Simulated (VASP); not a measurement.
Here is the system:

```xyz
6
Lattice="3.1501 0.0000 0.0000 -1.5750 2.7280 0.0000 0.0000 0.0000 13.0321" Properties=species:S:1:pos:R:3 pbc="T T T"
Mo     0.0000     0.0000     3.2580
Mo     0.0000     0.0000     9.7741
S      0.0000     1.8187     4.7924
S      1.5750     0.9093     8.2397
S      1.5750     0.9093    11.3085
S      0.0000     1.8187     1.7236
```

Method: PBE GGA, VASP's PBE PAW potentials (set 64) (plane waves; VASP). Run with 300 eV cut-off, 6×6×2 Γ-centred mesh, Gaussian smearing of 0.020 eV, potentials Mo_sv S.

At this cut-off the stress carries a Pulay error, which pulls relaxed volumes low. PBE also lacks the dispersion forces that bind the layers, so the energy is very flat along c: the relaxed c depends strongly on the Pulay error and isn't a converged PBE or a realistic layer spacing. Energy and stress use the plane-wave basis of the starting cell.

**Question.** The ions, cell shape and volume are relaxed. Predict the relaxed structure.

**Answer.** 
```xyz
6
Lattice="3.1811 0.0000 0.0000 -1.5905 2.7549 0.0000 0.0000 0.0000 13.4690" Properties=species:S:1:pos:R:3 pbc="T T T"
Mo     0.0000     0.0000     3.3673
Mo     0.0000     0.0000    10.1018
S      0.0000     1.8366     4.9297
S      1.5905     0.9183     8.5393
S      1.5905     0.9183    11.6642
S      0.0000     1.8366     1.8048
```
Space group P6_3/mmc (194), at a tolerance of 0.03 Å.

**Question.** How do energy and volume change from the first to the last step?

**Answer.** The energy (σ→0) changes by -13.8 meV/atom and the volume by +5.4 %, in 13 ionic steps.

The structure comes from a computed database's MoS2 entry; how it stands against other phases isn't given here. This run relaxes it. Symmetry was kept, so distortions that lower it aren't found. The run is one of a series of settings (EDIFFG = -0.01, IBRION = 2, ISIF = 3, NSW = 50 against the base run), some of them coarse on purpose.
